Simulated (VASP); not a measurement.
The run uses the revPBE GGA with VASP's PBE PAW potentials (set 64).

A VASP calculation is set up with these files.

INCAR:
```
# general
SYSTEM  = GaCuSe2
PREC    = Accurate
ENCUT   = 300
LREAL   = .FALSE.
LASPH   = .TRUE.

# electronic loop
EDIFF   = 1E-6
NELM    = 100   # most electronic steps
ALGO    = Normal   # blocked Davidson
LMAXMIX = 4

# smearing
ISMEAR  = 0
SIGMA   = 0.136   # width (eV)

# functional
GGA     = RE   # revPBE

# ions
ISIF    = 2   # forces and stress, cell fixed

# output
LWAVE   = .FALSE.
LCHARG  = .FALSE.
```

POSCAR:
```
GaCuSe2
1
   -2.8254620000     2.8254620000     5.6029440000
    2.8254620000    -2.8254620000     5.6029440000
    2.8254620000     2.8254620000    -5.6029440000
Ga Cu Se
2 2 4
Direct
  0.2500000000   0.7500000000   0.5000000000
  0.5000000000   0.5000000000   0.0000000000
  0.7500000000   0.2500000000   0.5000000000
  0.0000000000   0.0000000000   0.0000000000
  0.1212200000   0.1250000000   0.4962200000
  0.8750000000   0.3712200000   0.9962200000
  0.6287800000   0.6250000000   0.5037800000
  0.3750000000   0.8787800000   0.0037800000
```

**KPOINTS**
```
Automatic
0
Gamma
  1 1 1
```

POTCAR, in this order: Ga_d Cu Se (PBE.64 set). Program: vasp_std.

Problem. What will the output report for the largest plane-wave count, number of space-group operations, FFT grid (NGX, NGY, NGZ)?

Solution. 
```yaml
largest_plane_wave_count: 2103
number_of_space_group_operations: 8
FFT grid (NGX, NGY, NGZ): 40 × 40 × 40
```

The structure comes from a computed database's GaCuSe2 entry; how it stands against other phases isn't given here. The cell was not relaxed at this level. The k-mesh is coarse (spacing up to 1.57 per Å, 2π included), so energies and forces from this run may not be converged in it. The run is one of a series of settings (KPOINTS 1×1×1 Γ-centred mesh against the base run), some of them coarse on purpose.
